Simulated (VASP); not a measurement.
# Mg16S15 (a cell with a defect) (V_S) in VASP: electric field gradients with LDA

Aim: the electric field gradients of Mg16S15 (a cell with a defect) (V_S) with LDA.

Program: VASP 6.6.1. These are calculated values, not measurements. Logs are shortened: lines on timing, memory, paths and dates and some standing lists are left out, and cuts for length are marked.

## Step 1: The cell of the first run

The cell holds a defect, 31 atoms: a = 9.687 Å, b = 9.687 Å, c = 9.687 Å, α = 109.47°, β = 109.47°, γ = 109.47°.

## Step 2: Electric field gradients, LDA, collinear spin

INCAR

```
SYSTEM = Mg16S15
PREC = Accurate ; ENCUT = 520
EDIFF = 1E-8 ; ISMEAR = 0
SIGMA = 0.01 ; LREAL = Auto
LASPH = .True. ; NELM = 150
ALGO = Normal ; ISIF = 2
LWAVE = .False. ; LCHARG = .False.
ISPIN = 2 ; MAGMOM = 0 0 0 0 0 0 0.02 0 0 0.02 0.02 0 0 0 0 0.02 0 0.01 0 0.01 0.01 0.01 0.01 0.01 0 0.01 0.01 0.01 0.01 0.01 0.01
LORBIT = 11 ; NUPDOWN = 1.0
GGA = CA ; LEFG = .True.
NELECT = 121.0 ; NBANDS = 86
```

KPOINTS

```
Automatic mesh
0
Gamma
  1 1 1
  0.25 0.25 0.25
```

POSCAR

```
Mg16S15
1.0
   -5.5929389314      5.5929389314     -5.5929389314
    5.5929389314      5.5929389314      5.5929389314
    5.5929389314     -5.5929389314     -5.5929389314
Mg S
16 15
Direct
   -0.0017016796     -0.0016069981      0.0010236633
   -0.0020192814      0.2501503235      0.7484167832
    0.0016590682      0.5003644156      0.5027660001
    0.0014848586      0.7522911966      0.2504989411
    0.2506808847     -0.0013012857      0.7492379164
    0.2477442767      0.2479160106      0.4999594769
    0.2319389588      0.4997788429      0.2501972824
    0.2477611414      0.7492109038     -0.0019073209
    0.4996175466      0.0016872987      0.5023269109
    0.5000624017      0.2326773287      0.2504212281
    0.4999088307      0.5003639633     -0.0168463444
    0.5000545625      0.7523449073      0.7517202666
    0.7521114680      0.0016802970      0.2504630073
    0.7492432864      0.2478223701     -0.0018197223
    0.7522397020      0.4999619605      0.7522856622
    0.7670773976      0.7669897875      0.5175125686
   -0.0000224179      0.0001348790      0.2505339044
    0.0006958760      0.2481630249     -0.0014827675
   -0.0001191651      0.4997959100      0.7503386912
   -0.0008615821      0.7477161033      0.4980266190
    0.2483702885      0.0010249035     -0.0009662572
    0.2483884724      0.2485874626      0.7516927582
    0.2525283243      0.5000383981      0.5019962485
    0.2524046313      0.7514728087      0.2502182240
    0.4998621988      0.0001322230      0.7502592713
    0.4999330704      0.2529063216      0.5020402417
    0.5000407664      0.7518989187      0.0028888354
    0.7468617279     -0.0014452630      0.4974869963
    0.7517584745      0.2528797327      0.2505547974
    0.7514467163      0.5001030148      0.0033357571
    0.7473772601      0.7471938469      0.7493297299
```

Potentials or basis: VASP PAW LDA potentials, release 64 (Mg, S).

Run with:

```bash
> cat potpaw_LDA.64/Mg/POTCAR potpaw_LDA.64/S/POTCAR > POTCAR
> mpirun -np 1 vasp_std > vasp.out
```

OUTCAR:

```text
SYSTEM = Mg16S15
   PREC = Accurate
   ENCUT = 520
   EDIFF = 1E-8
   ISMEAR = 0
   LREAL = Auto
   LASPH = .True.
   NELM = 150
   ISIF = 2
   ISPIN = 2
   LORBIT = 11
   NUPDOWN = 1.0
   GGA = CA
   NELECT = 121.0

 ion  position               nearest neighbor table
   1  0.998  0.998  0.001-  17 2.41  18 2.42  21 2.42  31 2.43
   2  0.998  0.250  0.748-  19 2.41  22 2.42  18 2.42  28 2.43
   3  0.002  0.500  0.503-  19 2.41  20 2.42  29 2.42  23 2.43
   4  0.001  0.752  0.250-  17 2.41  30 2.42  20 2.42  24 2.43
   5  0.251  0.999  0.749-  25 2.41  21 2.42  22 2.42  20 2.43
   6  0.248  0.248  0.500-  17 2.41  26 2.42  23 2.42  22 2.43
   7  0.232  0.500  0.250-  18 2.38  23 2.38  24 2.38
   8  0.248  0.749  0.998-  19 2.41  27 2.42  24 2.42  21 2.43
   9  0.500  0.002  0.502-  25 2.41  24 2.42  28 2.42  26 2.43
  10  0.500  0.233  0.250-  21 2.38  29 2.38  26 2.38
  11  0.500  0.500  0.983-  27 2.38  30 2.38  22 2.38
  12  0.500  0.752  0.752-  25 2.41  31 2.42  23 2.42  27 2.43
  13  0.752  0.002  0.250-  17 2.41  27 2.42  28 2.42  29 2.43
  14  0.749  0.248  0.998-  25 2.41  30 2.42  29 2.42  18 2.43
  15  0.752  0.500  0.752-  19 2.41  31 2.42  26 2.42  30 2.43
  16  0.767  0.767  0.518-  20 2.38  31 2.38  28 2.38
  17  1.000  0.000  0.251-   6 2.41   4 2.41  13 2.41   1 2.41
  18  0.001  0.248  0.999-   7 2.38   1 2.42   2 2.42  14 2.43
  19  1.000  0.500  0.750-  15 2.41   8 2.41   3 2.41   2 2.41
  20  0.999  0.748  0.498-  16 2.38   3 2.42   4 2.42   5 2.43
  21  0.248  0.001  0.999-  10 2.38   5 2.42   1 2.42   8 2.43
  22  0.248  0.249  0.752-  11 2.38   5 2.42   2 2.42   6 2.43
  23  0.253  0.500  0.502-   7 2.38   6 2.42  12 2.42   3 2.43
  24  0.252  0.751  0.250-   7 2.38   8 2.42   9 2.42   4 2.43
  25  0.500  0.000  0.750-  14 2.41  12 2.41   5 2.41   9 2.41
  26  0.500  0.253  0.502-  10 2.38   6 2.42  15 2.42   9 2.43
  27  0.500  0.752  0.003-  11 2.38   8 2.42  13 2.42  12 2.43
  28  0.747  0.999  0.497-  16 2.38  13 2.42   9 2.42   2 2.43
  29  0.752  0.253  0.251-  10 2.38  14 2.42   3 2.42  13 2.43
  30  0.751  0.500  0.003-  11 2.38   4 2.42  14 2.42  15 2.43
  31  0.747  0.747  0.749-  16 2.38  15 2.42  12 2.42   1 2.43

  LATTYP: Found a body centered cubic cell.
 ALAT       =    11.1858778628

  Lattice vectors:

 A1 = (  -5.5929389314,   5.5929389314,  -5.5929389314)
 A2 = (   5.5929389314,   5.5929389314,   5.5929389314)
 A3 = (   5.5929389314,  -5.5929389314,  -5.5929389314)

Analysis of symmetry for initial positions (statically):
=====================================================================
 Subroutine PRICEL returns:
 Original cell was already a primitive cell.

 Routine SETGRP: Setting up the symmetry group for a
 body centered cubic supercell.

 Subroutine GETGRP returns: Found  1 space group operations
 (whereof  1 operations were pure point group operations)
 out of a pool of 48 trial point group operations.

The static configuration has the point symmetry C_1 .

Analysis of symmetry for dynamics (positions and initial velocities):
=====================================================================
 Subroutine PRICEL returns:
 Original cell was already a primitive cell.

 Routine SETGRP: Setting up the symmetry group for a
 body centered cubic supercell.

 Subroutine GETGRP returns: Found  1 space group operations
 (whereof  1 operations were pure point group operations)
 out of a pool of 48 trial point group operations.

The dynamic configuration has the point symmetry C_1 .

Analysis of structural, dynamic, and magnetic symmetry:
=====================================================================
 Subroutine PRICEL returns:
 Original cell was already a primitive cell.

 Routine SETGRP: Setting up the symmetry group for a
 body centered cubic supercell.

 Subroutine GETGRP returns: Found  1 space group operations
 (whereof  1 operations were pure point group operations)
 out of a pool of 48 trial point group operations.

The overall configuration has the point symmetry C_1 .

 Subroutine INISYM returns: Found  1 space group operations
 (whereof  1 operations are pure point group operations),
 and found     1 'primitive' translations

[... 174 lines left out ...]

  energy without entropy =     -143.82090425  energy(sigma->0) =     -143.82090425

 E-fermi :   0.8029     XC(G=0):  -8.7075

 val. band max:        2.8715148060   @ k =   0.2500   0.2500   0.2500
 cond. band min:       3.5437432055   @ k =   0.2500   0.2500   0.2500
 fundamental gap:      0.6722283995
 Fermi energy:         2.9358566153

 spin component 1

 k-point     1 :       0.2500    0.2500    0.2500
  band No.  band energies     occupation
      1     -10.1030      1.00000
      2     -10.1025      1.00000
      3     -10.1025      1.00000
      4     -10.0057      1.00000
      5      -9.5989      1.00000
      6      -9.5981      1.00000
[... 64 lines left out ...]
     71       5.9531      0.00000
     72       5.9883      0.00000
 Fermi energy:         0.8028642057

 spin component 2

 k-point     1 :       0.2500    0.2500    0.2500
  band No.  band energies     occupation
      1     -10.0943      1.00000
      2     -10.0938      1.00000
      3     -10.0938      1.00000
      4      -9.9935      1.00000
      5      -9.5878      1.00000
      6      -9.5869      1.00000
[... 64 lines left out ...]
     71       5.9620      0.00000
     72       6.0232      0.00000
 [bands above 72 left out]

------------------------ aborting loop because EDIFF is reached ----------------------------------------

  FORCE on cell =-STRESS in cart. coord.  units (eV):
  Direction    XX          YY          ZZ          XY          YZ          ZX
  --------------------------------------------------------------------------------------
  -------------------------------------------------------------------------------------
  Total       -6.5908319     -6.5825612     -6.5776011      0.0050158     -0.0063807      0.0048277
  in kB      -15.0893522    -15.0704169    -15.0590610      0.0114834     -0.0146082      0.0110527
  external PRESSURE =     -15.0729434 kB  Pullay stress =       0.0000000 kB

 VOLUME and BASIS-vectors are now :
 -----------------------------------------------------------------------------
  energy-cutoff  :      520.00
  volume of cell :      699.81
      direct lattice vectors                 reciprocal lattice vectors
    -5.592938931  5.592938931 -5.592938931     0.000000000  0.089398437 -0.089398437
     5.592938931  5.592938931  5.592938931     0.089398437  0.089398437  0.000000000
     5.592938931 -5.592938931 -5.592938931     0.089398437  0.000000000 -0.089398437

 POSITION                                       TOTAL-FORCE (eV/Angst)
 -----------------------------------------------------------------------------------
      0.00625     11.16165     -0.00520        -0.023139      0.018170      0.020273
      0.00328      2.79487     -8.36842        -0.018149     -0.018912     -0.022118
      5.60117     -0.00415     -0.02271        -0.023877      0.017055      0.018953
      5.60024      2.81480      2.79819        -0.021389     -0.018531     -0.023557
      8.37406      2.79726     -0.00682         0.018212     -0.020425      0.023818
      2.79720     -0.02405     -2.79528         0.022824      0.019916     -0.021887
[... 23 lines left out ...]
     -1.38709      6.98118     -1.42441        -0.053281      0.051591     -0.002288
      4.18993      4.16809     -4.19198         0.053040     -0.000770     -0.047535
 -----------------------------------------------------------------------------------
    total drift:                               -0.006641      0.007075      0.004374

  FREE ENERGIE OF THE ION-ELECTRON SYSTEM (eV)
  ---------------------------------------------------
  free  energy   TOTEN  =      -143.8209042486 eV

  energy  without entropy=     -143.8209042486  energy(sigma->0) =     -143.82090425

 Electric field gradients (V/A^2)
---------------------------------------------------------------------
 ion       V_xx      V_yy      V_zz      V_xy      V_xz      V_yz
---------------------------------------------------------------------
   1       0.355    -0.685     0.330     0.983     0.725    -1.020
   2       0.402     0.318    -0.720    -0.780    -0.962    -0.908
   3       0.367     0.335    -0.702     0.709     0.935    -1.078
   4       0.339    -0.715     0.376    -1.033    -0.716    -1.018
   5      -0.735     0.351     0.384     1.058    -0.979     0.656
   6       0.367    -0.732     0.366    -1.001     0.752     1.018
[... 23 lines left out ...]
  30       1.392     1.145    -2.537    -8.695     2.506    -2.504
  31       1.233    -2.660     1.427    -2.499    -8.658     2.508
---------------------------------------------------------------------

 Electric field gradients after diagonalization (V/A^2)
 (convention: |V_zz| > |V_xx| > |V_yy|)
----------------------------------------------------------------------
 ion       V_xx      V_yy      V_zz     asymmetry (V_yy - V_xx)/ V_zz
----------------------------------------------------------------------
   1       1.068     0.891    -1.959       0.090
   2       1.148     0.753    -1.901       0.208
   3       1.080     0.887    -1.967       0.098
   4       1.074     0.924    -1.998       0.075
   5       1.031     0.939    -1.970       0.046
   6       1.118     0.878    -1.996       0.120
[... 23 lines left out ...]
  30      -7.427    -3.471    10.898       0.363
  31      -7.329    -3.584    10.912       0.343
----------------------------------------------------------------------

           NMR quadrupolar parameters

 Cq : quadrupolar parameter    Cq=e*Q*V_zz/h
 eta: asymmetry parameters     (V_yy - V_xx)/ V_zz
 Q  : nuclear electric quadrupole moment in mb (millibarn)
----------------------------------------------------------------------
 ion       Cq(MHz)       eta       Q (mb)
----------------------------------------------------------------------
   1      -0.005       0.090       1.000
   2      -0.005       0.208       1.000
   3      -0.005       0.098       1.000
   4      -0.005       0.075       1.000
   5      -0.005       0.046       1.000
   6      -0.005       0.120       1.000
[... 23 lines left out ...]
  30       0.026       0.363       1.000
  31       0.026       0.343       1.000
----------------------------------------------------------------------

 total charge

# of ion       s       p       d       tot
------------------------------------------
    1        0.173   0.160   0.041   0.375
    2        0.173   0.160   0.041   0.375
    3        0.173   0.160   0.041   0.375
    4        0.173   0.160   0.041   0.375
    5        0.173   0.160   0.041   0.375
    6        0.173   0.160   0.041   0.375
[... 23 lines left out ...]
   30        1.310   2.499   0.000   3.809
   31        1.310   2.499   0.000   3.809
--------------------------------------------------
tot         22.441  40.011   0.638  63.090

 magnetization (x)

# of ion       s       p       d       tot
------------------------------------------
    1        0.000   0.000   0.000   0.001
    2        0.000   0.000   0.000   0.001
    3        0.000   0.000   0.000   0.001
    4        0.000   0.000   0.000   0.001
    5        0.000   0.000   0.000   0.001
    6        0.000   0.000   0.000   0.001
[... 23 lines left out ...]
   30        0.001   0.006   0.000   0.007
   31        0.001   0.006   0.000   0.007
--------------------------------------------------
tot          0.048   0.115   0.004   0.167
```

It took 3 min on 1 thread of Intel Xeon 6975P-C (Granite Rapids), shared host; peak memory 0.62 GiB.

What came out:

```
Free energy                                           : -143.8209 eV
Largest force                                         : 0.132 eV/Å
Net moment                                            : 1.00 μB per cell
Valence electrons inside the program's atomic spheres : Mg 0.38, 0.36, 0.37; S 3.81
```

Forces on the atoms (eV/Å):
```
Mg  -0.023  0.018  0.020
Mg  -0.018 -0.019 -0.022
Mg  -0.024  0.017  0.019
Mg  -0.021 -0.019 -0.024
Mg   0.018 -0.020  0.024
Mg   0.023  0.020 -0.022
Mg  -0.074  0.078 -0.076
Mg   0.025  0.022 -0.018
Mg  -0.022  0.020  0.016
Mg   0.077  0.075  0.074
Mg   0.073 -0.077 -0.076
Mg  -0.019 -0.025 -0.024
Mg   0.022 -0.018  0.022
Mg   0.022  0.019 -0.022
Mg   0.021 -0.021  0.023
Mg  -0.072 -0.074  0.075
S   -0.003  0.001  0.003
S   -0.002 -0.049  0.049
S    0.000  0.002  0.002
S   -0.004  0.048 -0.048
S   -0.050 -0.049  0.004
S   -0.052 -0.002  0.051
S    0.050 -0.049 -0.003
S    0.052  0.002  0.050
S   -0.001  0.000 -0.001
S    0.001 -0.050 -0.052
S    0.000  0.049  0.051
S    0.051  0.050  0.003
S   -0.050  0.000 -0.048
S   -0.053  0.052 -0.002
S    0.053 -0.001 -0.048
```

Electric field gradients, principal values (V/Å²):
```
 atom    least   middle  greatest (by size)
 1 Mg    0.891    1.068              -1.959
 2 Mg    0.753    1.148              -1.901
 3 Mg    0.887    1.080              -1.967
 4 Mg    0.924    1.074              -1.998
 5 Mg    0.939    1.031              -1.970
 6 Mg    0.878    1.118              -1.996
 7 Mg  -14.632  -14.720              29.352
 8 Mg    0.979    1.016              -1.995
 9 Mg    0.755    1.176              -1.931
10 Mg  -14.553  -14.664              29.217
11 Mg  -14.542  -14.658              29.200
12 Mg    1.007    1.052              -2.060
13 Mg    0.901    1.079              -1.979
14 Mg    0.871    1.154              -2.025
15 Mg    0.825    1.174              -1.998
16 Mg  -14.525  -14.560              29.085
 17 S    2.434    2.556              -4.990
 18 S   -3.275   -7.473              10.748
 19 S    2.436    2.687              -5.123
 20 S   -3.454   -7.372              10.826
 21 S   -3.458   -7.431              10.890
 22 S   -3.326   -7.553              10.879
 23 S   -3.371   -7.423              10.794
 24 S   -3.304   -7.502              10.806
 25 S    2.319    2.468              -4.787
 26 S   -3.364   -7.435              10.799
 27 S   -3.437   -7.393              10.830
 28 S   -3.403   -7.491              10.894
 29 S   -3.376   -7.416              10.792
 30 S   -3.471   -7.427              10.898
 31 S   -3.584   -7.329              10.912
```

Caveat: the k points lie up to 0.79 Å⁻¹ apart; the cell carries a net charge on a neutralising background, which shifts energy and pressure; the cell is charged against a uniform background, so pressure and absolute levels hang on convention; without QUAD_EFG the Cq values of the log hold for a quadrupole moment of 1 mb, not for the nuclei; the total moment is fixed, so each spin has its own Fermi level.
